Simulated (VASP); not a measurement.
# Ti3Pd (Pm-3m) in VASP: relaxation of cell and atoms with r2SCAN

Aim: the relaxation of cell and atoms of Ti3Pd with r2SCAN.

Everything below comes from runs of VASP 6.6.1. Logs are shortened: lines on timing, memory, paths and dates and some standing lists are left out, and cuts for length are marked.

**1. The cell of the first run**

Symmetry: Pm-3m, No. 221, cubic system. Conventional cell: a = 4.019 Å, b = 4.019 Å, c = 4.019 Å, α = 90.00°, β = 90.00°, γ = 90.00°. Within 3.7 Å of Pd (site symmetry m-3m) lie 12 Ti at 2.84 Å. Ti (site symmetry 4/mmm) has 4 Pd at 2.84 Å and 8 Ti at 2.84 Å within 3.7 Å.

**2. Relaxation of cell and atoms, r2SCAN**

The input, POSCAR:

```
Ti3Pd
1.0
    4.0185732695      0.0000000000      0.0000000000
    0.0000000000      4.0185732695      0.0000000000
    0.0000000000      0.0000000000      4.0185732695
Pd Ti
1 3
Direct
    0.0000000000      0.0000000000      0.0000000000
    0.0000000000      0.5000000000      0.5000000000
    0.5000000000      0.0000000000      0.5000000000
    0.5000000000      0.5000000000      0.0000000000
```

The input, INCAR.step1:

```
SYSTEM = Ti3Pd
PREC = Accurate ; ENCUT = 600
ISMEAR = 0 ; SIGMA = 0.1
LREAL = .FALSE. ; LASPH = .TRUE.
NELM = 80 ; GGA = PE
ALGO = Normal ; EDIFF = 1E-4
LWAVE = .TRUE. ; LCHARG = .FALSE.
```

The input, INCAR.step2:

```
SYSTEM = Ti3Pd
PREC = Accurate ; ENCUT = 600
EDIFF = 1E-7 ; ISMEAR = 0
SIGMA = 0.1 ; LREAL = .FALSE.
LASPH = .TRUE. ; NELM = 80
ALGO = Normal ; ISIF = 3
LWAVE = .FALSE. ; LCHARG = .FALSE.
METAGGA = R2SCAN ; LMIXTAU = .TRUE.
IBRION = 2 ; NSW = 80
EDIFFG = -0.03 ; ISTART = 1
```

The input, KPOINTS:

```
regular mesh
0
G
  6 6 6
  0 0 0
```

Potentials or basis: VASP PAW PBE potentials, release 64 (Pd, Ti_sv).

Run with:

```bash
$ cat potpaw_PBE.64/Pd/POTCAR potpaw_PBE.64/Ti_sv/POTCAR > POTCAR
$ cp INCAR.step1 INCAR
$ mpirun -np 1 vasp_std > vasp.out
$ cp INCAR.step2 INCAR
$ mpirun -np 1 vasp_std > vasp.out
```

OUTCAR:

```text
SYSTEM = Ti3Pd
   PREC = Accurate
   ENCUT = 600
   EDIFF = 1E-7
   ISMEAR = 0
   LREAL = .FALSE.
   LASPH = .TRUE.
   NELM = 80
   ISIF = 3
   METAGGA = R2SCAN
   IBRION = 2
   NSW = 80
   EDIFFG = -0.03
   ISTART = 1

 ion  position               nearest neighbor table
   1  0.000  0.000  0.000-   2 2.84   3 2.84   4 2.84   2 2.84   3 2.84   2 2.84   4 2.84   2 2.84
                             3 2.84   4 2.84   3 2.84   4 2.84
   2  0.000  0.500  0.500-   1 2.84   3 2.84   4 2.84   1 2.84   4 2.84   1 2.84   3 2.84   1 2.84
                             3 2.84   4 2.84   4 2.84   3 2.84
   3  0.500  0.000  0.500-   1 2.84   2 2.84   4 2.84   1 2.84   4 2.84   2 2.84   4 2.84   4 2.84
                             1 2.84   2 2.84   1 2.84   2 2.84
   4  0.500  0.500  0.000-   1 2.84   2 2.84   3 2.84   2 2.84   3 2.84   1 2.84   3 2.84   3 2.84
                             1 2.84   2 2.84   2 2.84   1 2.84

  LATTYP: Found a simple cubic cell.
 ALAT       =     4.0185732695

  Lattice vectors:

 A1 = (   4.0185732695,   0.0000000000,   0.0000000000)
 A2 = (   0.0000000000,   4.0185732695,   0.0000000000)
 A3 = (   0.0000000000,   0.0000000000,   4.0185732695)

Analysis of symmetry for initial positions (statically):
=====================================================================
 Subroutine PRICEL returns:
 Original cell was already a primitive cell.

 Routine SETGRP: Setting up the symmetry group for a
 simple cubic supercell.

 Subroutine GETGRP returns: Found 48 space group operations
 (whereof 48 operations were pure point group operations)
 out of a pool of 48 trial point group operations.

The static configuration has the point symmetry O_h .

Analysis of symmetry for dynamics (positions and initial velocities):
=====================================================================
 Subroutine PRICEL returns:
 Original cell was already a primitive cell.

 Routine SETGRP: Setting up the symmetry group for a
 simple cubic supercell.

 Subroutine GETGRP returns: Found 48 space group operations
 (whereof 48 operations were pure point group operations)
 out of a pool of 48 trial point group operations.

The dynamic configuration has the point symmetry O_h .

 Subroutine INISYM returns: Found 48 space group operations
 (whereof 48 operations are pure point group operations),
 and found     1 'primitive' translations

----------------------------------------------------------------------------------------

                                     Primitive cell

  volume of cell :      64.8957

  direct lattice vectors                    reciprocal lattice vectors
     4.018573270  0.000000000  0.000000000     0.248844536  0.000000000  0.000000000
     0.000000000  4.018573270  0.000000000     0.000000000  0.248844536  0.000000000
     0.000000000  0.000000000  4.018573270     0.000000000  0.000000000  0.248844536

  length of vectors
     4.018573270  4.018573270  4.018573270     0.248844536  0.248844536  0.248844536

  position of ions in fractional coordinates (direct lattice)
     0.000000000  0.000000000  0.000000000
     0.000000000  0.500000000  0.500000000
     0.500000000  0.000000000  0.500000000
     0.500000000  0.500000000  0.000000000

  ion indices of the primitive-cell ions
   primitive index   ion index
                 1           1
                 2           2
                 3           3
                 4           4

----------------------------------------------------------------------------------------

 KPOINTS: regular mesh

Automatic generation of k-mesh.
 Grid dimensions read from file:
 generate k-points for:    6    6    6

 Generating k-lattice:

  Cartesian coordinates                     Fractional coordinates (reciprocal lattice)
     0.041474089  0.000000000  0.000000000     0.166666667  0.000000000  0.000000000
     0.000000000  0.041474089  0.000000000     0.000000000  0.166666667  0.000000000
     0.000000000  0.000000000  0.041474089     0.000000000  0.000000000  0.166666667

  Length of vectors
     0.041474089  0.041474089  0.041474089

  Shift w.r.t. Gamma in fractional coordinates (k-lattice)
     0.000000000  0.000000000  0.000000000

 Subroutine IBZKPT returns following result:
 ===========================================

 Found     20 irreducible k-points:

 Following reciprocal coordinates:
            Coordinates               Weight
  0.000000  0.000000  0.000000      1.000000
  0.166667  0.000000  0.000000      6.000000
  0.333333  0.000000  0.000000      6.000000
  0.500000  0.000000  0.000000      3.000000
  0.166667  0.166667  0.000000     12.000000
  0.333333  0.166667  0.000000     24.000000
[... 12 lines left out ...]
  0.500000  0.500000  0.333333      6.000000
  0.500000  0.500000  0.500000      1.000000
   k-points           NKPTS =     20   k-points in BZ     NKDIM =     20   number of bands    NBANDS=     27
   number of dos      NEDOS =    301   number of ions     NIONS =      4
   total plane-waves  NPLWV =  32768
   dimension x,y,z NGX =    32 NGY =   32 NGZ =   32
   dimension x,y,z NGXF=    64 NGYF=   64 NGZF=   64
   ions per type =               1   3
   NGX,Y,Z   is equivalent  to a cutoff of  13.24, 13.24, 13.24 a.u.
   NGXF,Y,Z  is equivalent  to a cutoff of  26.48, 26.48, 26.48 a.u.
 SYSTEM =  Ti3Pd
   PREC   = accura    normal or accurate (medium, high low for compatibility)
   ISTART =      1    job   : 0-new  1-cont  2-samecut
   ICHARG =      0    charge: 1-file 2-atom 10-const
   ISPIN  =      1    spin polarized calculation?
   LNONCOLLINEAR =      F non collinear calculations
   LSORBIT =      F    spin-orbit coupling
   LASPH  =      T    aspherical Exc in radial PAW
   ENCUT  =  600.0 eV  44.10 Ry    6.64 a.u.   8.03  8.03  8.03*2*pi/ulx,y,z
   NELM   =     80;   NELMIN=  2; NELMDL=  0     # of ELM steps
   EDIFF  = 0.1E-06   stopping-criterion for ELM
   LREAL  =      F    real-space projection
   EDIFFG = -.3E-01   stopping-criterion for IOM
   NSW    =     80    number of steps for IOM
   IBRION =      2    ionic relax: 0-MD 1-quasi-New 2-CG
   NFREE  =      1    steps in history (QN), initial steepest desc. (CG)
   ISIF   =      3    stress and relaxation
   ISYM   =      2    0-nonsym 1-usesym 2-fastsym
   POTIM  = 0.5000    time-step for ionic-motion
   TEBEG  =    0.0;   TEEND  =   0.0 temperature during run
   PSTRESS=    0.0 pullay stress
   NELECT =      46.0000    total number of electrons
   NUPDOWN=      -1.0000    fix difference up-down
   EMIN   =  10.00;   EMAX   =-10.00  energy-range for DOS
   EFERMI =   0.00;   METHOD = LEGACY
   ISMEAR =     0;   SIGMA  =   0.10  broadening in eV -4-tet -1-fermi 0-gaus
   EFERMI_NEDOS =   21; number of points for ismear=-14 and -15
   IALGO  =     38    algorithm
   IMIX   =      4    mixing-type and parameters
     AMIX     =   0.40;   BMIX     =  1.00
     AMIX_MAG =   1.60;   BMIX_MAG =  1.00
  volume/ion in A,a.u.               =      16.22       109.48
  Fermi-wavevector in a.u.,A,eV,Ry     =   1.459673  2.758382 28.989186  2.130645
  Thomas-Fermi vector in A             =   2.576212
   LORBIT       =      0    0 simple, 1 ext, 2 COOP (PROOUT), +10 PAW based schemes
   METAGGA = R2SCAN    functional components
   LHFCALC =     F    Hartree Fock is set to
   AEXX    =    0.0000 exact exchange contribution
   IVDW    =     0    specifies the selected vdW correction
   LEPSILON=     F    determine dielectric tensor
   LRPA    =     F    only Hartree local field effects (RPA)
 conjugate gradient relaxation of ions
 non-spin polarized calculation
 Gauss-broadening in eV      SIGMA  =   0.10
  energy-cutoff  :      600.00
  volume of cell :       64.90
 maximum number of plane-waves:      2192
   NGX = 17   NGY = 17   NGZ = 17

--------------------------------------- Ionic step        1  -------------------------------------------

 number of electron      45.9999993 magnetization

 Free energy of the ion-electron system (eV)
  ---------------------------------------------------
  ext. energy  EPLUGINS =         0.00000000
  ---------------------------------------------------
  free energy    TOTEN  =       -62.69769884 eV

  energy without entropy =      -62.66273986  energy(sigma->0) =      -62.68021935

------------------------ aborting loop because EDIFF is reached ----------------------------------------

  FORCE on cell =-STRESS in cart. coord.  units (eV):
  Direction    XX          YY          ZZ          XY          YZ          ZX
  --------------------------------------------------------------------------------------
  -------------------------------------------------------------------------------------
  Total        0.1792665      0.1792665      0.1792665      0.0000000      0.0000000      0.0000000
  in kB        4.4258223      4.4258223      4.4258223      0.0000000      0.0000000      0.0000000
  external PRESSURE =       4.4258223 kB  Pullay stress =       0.0000000 kB

 VOLUME and BASIS-vectors are now :
 -----------------------------------------------------------------------------
  energy-cutoff  :      600.00
  volume of cell :       64.90
      direct lattice vectors                 reciprocal lattice vectors
     4.018573270  0.000000000  0.000000000     0.248844536  0.000000000  0.000000000
     0.000000000  4.018573270  0.000000000     0.000000000  0.248844536  0.000000000
     0.000000000  0.000000000  4.018573270     0.000000000  0.000000000  0.248844536
[... 39 lines left out ...]
 POSITION                                       TOTAL-FORCE (eV/Angst)
 -----------------------------------------------------------------------------------
      0.00000      0.00000      0.00000         0.000000     -0.000000      0.000000
     -0.00000      2.01363      2.01363        -0.000000      0.000000      0.000000
      2.01363      0.00000      2.01363         0.000000      0.000000      0.000000
      2.01363      2.01363      0.00000         0.000000     -0.000000      0.000000
 -----------------------------------------------------------------------------------
    total drift:                                0.000000     -0.000000     -0.000000

  FREE ENERGIE OF THE ION-ELECTRON SYSTEM (eV)
  ---------------------------------------------------
  free  energy   TOTEN  =       -62.6976542479 eV

  energy  without entropy=      -62.6621972158  energy(sigma->0) =      -62.67992573

--------------------------------------- Ionic step        3  -------------------------------------------

 number of electron      45.9999995 magnetization

 Free energy of the ion-electron system (eV)
  ---------------------------------------------------
  ext. energy  EPLUGINS =         0.00000000
  ---------------------------------------------------
  free energy    TOTEN  =       -62.69797233 eV

  energy without entropy =      -62.66277180  energy(sigma->0) =      -62.68037206

 E-fermi :   9.1082     XC(G=0): -12.9961

 val. band max:        9.1058567767   @ k =   0.3333   0.3333   0.3333
 cond. band min:       9.1434160047   @ k =   0.5000   0.5000   0.3333
 fundamental gap:      0.0375592279
 Fermi energy:         9.1081607696

 k-point     1 :       0.0000    0.0000    0.0000
  band No.  band energies     occupation
      1     -50.0568      2.00000
      2     -49.8942      2.00000
      3     -49.8942      2.00000
      4     -25.4652      2.00000
      5     -25.4652      2.00000
      6     -25.4652      2.00000
[... 19 lines left out ...]
     26      11.8039      0.00000
     27      11.8039      0.00000
[... 590 lines left out ...]
 POSITION                                       TOTAL-FORCE (eV/Angst)
 -----------------------------------------------------------------------------------
      0.00000      0.00000      0.00000         0.000000     -0.000000      0.000000
     -0.00000      2.01137      2.01137        -0.000000      0.000000      0.000000
      2.01137      0.00000      2.01137         0.000000      0.000000      0.000000
      2.01137      2.01137      0.00000         0.000000     -0.000000      0.000000
 -----------------------------------------------------------------------------------
    total drift:                                0.000000     -0.000000     -0.000000

  FREE ENERGIE OF THE ION-ELECTRON SYSTEM (eV)
  ---------------------------------------------------
  free  energy   TOTEN  =       -62.6979723272 eV

  energy  without entropy=      -62.6627717981  energy(sigma->0) =      -62.68037206

 reached required accuracy - stopping structural energy minimisation
```

Run time: 7.3 min. Hardware: 1 thread of AMD EPYC 7R43 (Zen 3), shared host; peak memory 0.18 GiB.

Results:

- Free energy: -62.6980 eV
- Relaxed volume: 16.27 Å³/atom
- Relaxed cell: a = 4.023 Å, b = 4.023 Å, c = 4.023 Å, α = 90.00°, β = 90.00°, γ = 90.00°
- Space group after relaxing (to 0.1 Å): Pm-3m (No. 221)
- Energy gained by relaxing: 0.1 meV/atom
- Ionic steps: 3
- Pressure after relaxing: 0.0 GPa
- Band gap on the k mesh: zero (bands 23 and 24 overlap by 0.85 eV)

The path:
| step | energy change (eV) | largest force (eV/Å) | pressure (GPa) | volume (Å³) |
| --- | --- | --- | --- | --- |
| 1 | 0.0000 | 0.0000 | 0.44 | 64.90 |
| 2 | 0.0000 | 0.0000 | -0.47 | 65.32 |
| 3 | -0.0003 | 0.0000 | 0.00 | 65.10 |

Final structure:
```yaml
crystal:
  lattice:
    - [4.02274, 0.00000, 0.00000]
    - [0.00000, 4.02274, 0.00000]
    - [0.00000, 0.00000, 4.02274]
  atoms:
    - { symbol: Pd, position: [0.00000, 0.00000, 0.00000] }
    - { symbol: Ti, position: [0.00000, 0.50000, 0.50000] }
    - { symbol: Ti, position: [0.50000, 0.00000, 0.50000] }
    - { symbol: Ti, position: [0.50000, 0.50000, 0.00000] }
```

Levels at points of the mesh, in eV from the Fermi level:
| k point | band 19 | band 20 | band 21 | band 22 | band 23 | band 24 | band 25 | band 26 | band 27 |
| --- | --- | --- | --- | --- | --- | --- | --- | --- | --- |
| (0.00, 0.00, 0.00) | -3.19 | -0.35 | -0.35 | -0.35 | 0.76 | 0.76 | 2.70 | 2.70 | 2.70 |
| (0.50, 0.00, 0.00) | -2.68 | -1.87 | -0.79 | -0.71 | -0.71 | 0.95 | 0.95 | 1.31 | 1.49 |
| (0.50, 0.50, 0.00) | -2.48 | -2.48 | -1.23 | -0.76 | -0.50 | -0.09 | -0.09 | 1.27 | 1.27 |
| (0.50, 0.50, 0.50) | -0.74 | -0.74 | -0.74 | 0.33 | 0.33 | 0.33 | 0.63 | 0.82 | 0.82 |

Caveat: the PAW data sets were made with another functional, which shifts forces and pressure a little.

The gap in the log of VASP goes by the Fermi energy; the results here count the filled bands.